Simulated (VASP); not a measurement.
Method: PBE GGA, VASP's PBE PAW potentials (set 64) (plane waves; VASP).

A VASP calculation is set up with these files.

POSCAR:
```
PbI2
1
    2.3306123379    -4.0367391508    -0.0000000000
    2.3306123379     4.0367391508     0.0000000000
   -0.0000000000     0.0000000000     7.3836316272
Pb I
1 2
Direct
  0.0000000000   0.0000000000   0.0000000000
  0.3333330000   0.6666670000   0.2530673446
  0.6666670000   0.3333330000   0.7469326554
```

**INCAR**
```
! general
SYSTEM   =  PbI2
PREC     =  Accurate
ENCUT    =  400
LREAL    =  F
LASPH    =  T

! electronic loop
EDIFF    =  1E-6
NELM     =  100
ALGO     =  Normal
LMAXMIX  =  4

! smearing
ISMEAR   =  0
SIGMA    =  0.05

! functional
GGA      =  PE

! ions
IBRION   =  2
NSW      =  60
ISIF     =  3
EDIFFG   =  -0.02

! output
LWAVE    =  F
LCHARG   =  F
```

File KPOINTS:
```
Automatic mesh
0
G
 5 5 3
0 0 0
```

POTCAR, in this order: Pb_d I (PBE.64 set). Program: vasp_std.

The resulting files:

File OSZICAR:
```
...
DAV:   1    -0.861689802455E+01   -0.31609E-02   -0.92267E-02   550   0.413E+00    0.283E-01
DAV:   2    -0.861451302633E+01    0.23850E-02   -0.48632E-03   556   0.977E-01    0.108E-01
DAV:   3    -0.861402544348E+01    0.48758E-03   -0.19759E-03   556   0.563E-01    0.467E-02
DAV:   4    -0.861402342354E+01    0.20199E-05   -0.34448E-05   438   0.511E-02    0.375E-02
DAV:   5    -0.861401738526E+01    0.60383E-05   -0.19420E-05   560   0.362E-02    0.110E-02
DAV:   6    -0.861401625406E+01    0.11312E-05   -0.21742E-06   272   0.170E-02    0.150E-03
DAV:   7    -0.861401638948E+01   -0.13542E-06   -0.29064E-07   224   0.538E-03
   2 F= -.86140164E+01 E0= -.86140164E+01  d E =-.279166E-03
       N       E                     dE             d eps       ncg     rms          rms(c)
DAV:   1    -0.861744841873E+01   -0.34322E-02   -0.10640E-01   550   0.443E+00    0.304E-01
DAV:   2    -0.861469798979E+01    0.27504E-02   -0.56021E-03   556   0.105E+00    0.116E-01
DAV:   3    -0.861413623087E+01    0.56176E-03   -0.22783E-03   556   0.603E-01    0.502E-02
DAV:   4    -0.861413409039E+01    0.21405E-05   -0.39744E-05   434   0.547E-02    0.403E-02
DAV:   5    -0.861412738711E+01    0.67033E-05   -0.22685E-05   580   0.390E-02    0.119E-02
DAV:   6    -0.861412618968E+01    0.11974E-05   -0.26494E-06   354   0.181E-02    0.141E-03
DAV:   7    -0.861412638814E+01   -0.19847E-06   -0.22733E-07   232   0.445E-03
   3 F= -.86141264E+01 E0= -.86141264E+01  d E =-.389164E-03
       N       E                     dE             d eps       ncg     rms          rms(c)
DAV:   1    -0.861449232515E+01   -0.36614E-03   -0.15133E-02   452   0.124E+00    0.726E-02
DAV:   2    -0.861438014742E+01    0.11218E-03   -0.71235E-04   460   0.293E-01    0.310E-02
DAV:   3    -0.861434146118E+01    0.38686E-04   -0.11909E-04   538   0.138E-01    0.114E-02
DAV:   4    -0.861433898948E+01    0.24717E-05   -0.62316E-06   542   0.200E-02    0.787E-03
DAV:   5    -0.861433769875E+01    0.12907E-05   -0.13181E-06   260   0.124E-02    0.136E-03
DAV:   6    -0.861433774759E+01   -0.48843E-07   -0.44475E-07   216   0.758E-03
   4 F= -.86143377E+01 E0= -.86143377E+01  d E =-.211359E-03
       N       E                     dE             d eps       ncg     rms          rms(c)
DAV:   1    -0.861629536038E+01   -0.19577E-02   -0.13584E-01   452   0.371E+00    0.217E-01
DAV:   2    -0.861528059466E+01    0.10148E-02   -0.63936E-03   460   0.877E-01    0.929E-02
DAV:   3    -0.861493615150E+01    0.34444E-03   -0.10630E-03   540   0.413E-01    0.336E-02
DAV:   4    -0.861491914824E+01    0.17003E-04   -0.55911E-05   560   0.611E-02    0.235E-02
DAV:   5    -0.861491317090E+01    0.59773E-05   -0.14729E-05   506   0.369E-02    0.651E-03
DAV:   6    -0.861491354117E+01   -0.37027E-06   -0.11977E-06   246   0.104E-02
   5 F= -.86149135E+01 E0= -.86149135E+01  d E =-.787153E-03
       N       E                     dE             d eps       ncg     rms          rms(c)
DAV:   1    -0.862130116434E+01   -0.63880E-02   -0.54220E-01   452   0.743E+00    0.432E-01
DAV:   2    -0.861727244622E+01    0.40287E-02   -0.25477E-02   460   0.175E+00    0.187E-01
DAV:   3    -0.861589419393E+01    0.13783E-02   -0.42105E-03   530   0.821E-01    0.657E-02
DAV:   4    -0.861582791917E+01    0.66275E-04   -0.22612E-04   560   0.126E-01    0.468E-02
DAV:   5    -0.861580912704E+01    0.18792E-04   -0.60526E-05   490   0.744E-02    0.126E-02
DAV:   6    -0.861581074071E+01   -0.16137E-05   -0.60927E-06   474   0.214E-02    0.487E-03
DAV:   7    -0.861581161343E+01   -0.87272E-06   -0.40870E-07   246   0.743E-03
   6 F= -.86158116E+01 E0= -.86158116E+01  d E =-.168523E-02
       N       E                     dE             d eps       ncg     rms          rms(c)
DAV:   1    -0.863823119451E+01   -0.22420E-01   -0.21562E+00   452   0.149E+01    0.857E-01
DAV:   2    -0.862249818648E+01    0.15733E-01   -0.10118E-01   462   0.347E+00    0.378E-01
DAV:   3    -0.861699231787E+01    0.55059E-02   -0.16387E-02   540   0.161E+00    0.128E-01
DAV:   4    -0.861669868518E+01    0.29363E-03   -0.92895E-04   570   0.266E-01    0.924E-02
DAV:   5    -0.861663003266E+01    0.68653E-04   -0.24156E-04   534   0.147E-01    0.278E-02
DAV:   6    -0.861663633276E+01   -0.63001E-05   -0.24672E-05   494   0.429E-02    0.976E-03
DAV:   7    -0.861663844678E+01   -0.21140E-05   -0.16854E-06   368   0.140E-02    0.387E-03
DAV:   8    -0.861663941447E+01   -0.96769E-06   -0.78502E-07   276   0.747E-03
   7 F= -.86166394E+01 E0= -.86166394E+01  d E =-.251303E-02
       N       E                     dE             d eps       ncg     rms          rms(c)
DAV:   1    -0.863293698998E+01   -0.16299E-01   -0.75501E-01   500   0.968E+00    0.661E-01
DAV:   2    -0.862096457363E+01    0.11972E-01   -0.31913E-02   526   0.225E+00    0.292E-01
DAV:   3    -0.861724037692E+01    0.37242E-02   -0.11171E-02   534   0.132E+00    0.116E-01
DAV:   4    -0.861712504243E+01    0.11533E-03   -0.46925E-04   504   0.203E-01    0.705E-02
DAV:   5    -0.861708791603E+01    0.37126E-04   -0.14244E-04   576   0.144E-01    0.180E-02
DAV:   6    -0.861709350382E+01   -0.55878E-05   -0.15940E-05   452   0.395E-02    0.609E-03
DAV:   7    -0.861709519659E+01   -0.16928E-05   -0.10512E-06   344   0.120E-02    0.166E-03
DAV:   8    -0.861709552558E+01   -0.32899E-06   -0.34187E-07   252   0.559E-03
   8 F= -.86170955E+01 E0= -.86170955E+01  d E =-.456111E-03
       N       E                     dE             d eps       ncg     rms          rms(c)
DAV:   1    -0.862814003719E+01   -0.11045E-01   -0.52282E-01   500   0.803E+00    0.550E-01
DAV:   2    -0.861986233244E+01    0.82777E-02   -0.22136E-02   526   0.187E+00    0.243E-01
DAV:   3    -0.861728431590E+01    0.25780E-02   -0.77079E-03   534   0.110E+00    0.964E-02
DAV:   4    -0.861720149648E+01    0.82819E-04   -0.33167E-04   504   0.170E-01    0.587E-02
DAV:   5    -0.861717454218E+01    0.26954E-04   -0.99636E-05   578   0.119E-01    0.149E-02
DAV:   6    -0.861717861044E+01   -0.40683E-05   -0.10998E-05   448   0.331E-02    0.499E-03
DAV:   7    -0.861717989717E+01   -0.12867E-05   -0.69762E-07   292   0.988E-03    0.137E-03
DAV:   8    -0.861718014396E+01   -0.24679E-06   -0.28304E-07   246   0.529E-03
   9 F= -.86171801E+01 E0= -.86171801E+01  d E =-.540729E-03
       N       E                     dE             d eps       ncg     rms          rms(c)
DAV:   1    -0.861826440649E+01   -0.10845E-02   -0.79714E-02   436   0.222E+00    0.176E-01
DAV:   2    -0.861770092682E+01    0.56348E-03   -0.29132E-03   448   0.537E-01    0.898E-02
DAV:   3    -0.861737421792E+01    0.32671E-03   -0.59113E-04   574   0.294E-01    0.421E-02
DAV:   4    -0.861733405739E+01    0.40161E-04   -0.10014E-04   652   0.110E-01    0.136E-02
DAV:   5    -0.861733349426E+01    0.56313E-06   -0.11034E-05   556   0.321E-02    0.576E-03
DAV:   6    -0.861733412723E+01   -0.63297E-06   -0.95509E-07   260   0.720E-03
  10 F= -.86173341E+01 E0= -.86173341E+01  d E =-.153983E-03
       N       E                     dE             d eps       ncg     rms          rms(c)
DAV:   1    -0.862539586043E+01   -0.80624E-02   -0.67147E-01   436   0.647E+00    0.511E-01
DAV:   2    -0.862068033771E+01    0.47155E-02   -0.24591E-02   448   0.150E+00    0.260E-01
DAV:   3    -0.861793516673E+01    0.27452E-02   -0.47722E-03   592   0.758E-01    0.123E-01
DAV:   4    -0.861757794514E+01    0.35722E-03   -0.78748E-04   660   0.304E-01    0.396E-02
DAV:   5    -0.861757729002E+01    0.65512E-06   -0.91017E-05   596   0.965E-02    0.174E-02
DAV:   6    -0.861758263923E+01   -0.53492E-05   -0.82012E-06   448   0.194E-02    0.529E-03
DAV:   7    -0.861758459228E+01   -0.19530E-05   -0.15144E-06   364   0.142E-02    0.203E-03
DAV:   8    -0.861758496860E+01   -0.37632E-06   -0.45493E-07   256   0.563E-03
  11 F= -.86175850E+01 E0= -.86175850E+01  d E =-.404825E-03
```

### OUTCAR
```
------------------------ aborting loop because EDIFF is reached ----------------------------------------
  FORCE on cell =-STRESS in cart. coord.  units (eV):
  Direction    XX          YY          ZZ          XY          YZ          ZX
  --------------------------------------------------------------------------------------
  Total       -0.0571882     -0.0571882     -0.0528316      0.0000000     -0.0000000     -0.0000000
  in kB       -0.6301465     -0.6301465     -0.5821416      0.0000000     -0.0000000     -0.0000000
  external PRESSURE =      -0.6141449 kB  Pullay stress =       0.0000000 kB
  volume of cell :      145.40
      direct lattice vectors                 reciprocal lattice vectors
     2.339220660 -4.051649204 -0.000000000     0.213746402 -0.123406538 -0.000000000
     2.339220660  4.051649204  0.000000000     0.213746402  0.123406538  0.000000000
     0.000000000 -0.000000000  7.670836434    -0.000000000 -0.000000000  0.130363880
  FREE ENERGIE OF THE ION-ELECTRON SYSTEM (eV)
  ---------------------------------------------------
  free  energy   TOTEN  =        -8.6175849686 eV

  energy  without entropy=       -8.6175849686  energy(sigma->0) =       -8.61758497

 reached required accuracy - stopping structural energy minimisation
```
(Selected blocks of OUTCAR.)

CONTCAR:
```
PbI2
   1.00000000000000
     2.3392206600899641   -4.0516492040247494   -0.0000000000000001
     2.3392206600899641    4.0516492040247494    0.0000000000000001
     0.0000000000000000   -0.0000000000000001    7.6708364337353983
  Pb              I
     1     2
Direct
     0.0000000000000000    0.0000000000000000    0.0000000000000000
     0.3333330000000032    0.6666669999999968    0.2424428455330216
     0.6666669999999968    0.3333330000000032    0.7575571544669786
```

Energy and stress use the plane-wave basis of the starting cell. Without a dispersion term in the relaxation, distances and binding between the weakly bound layers, chains or molecules are unreliable, and so is what depends on them.

The compound is PbI2 in the 1T layered structure. This run relaxes it. Symmetry was kept, so distortions that lower it aren't found. The start is the result of an earlier pass.
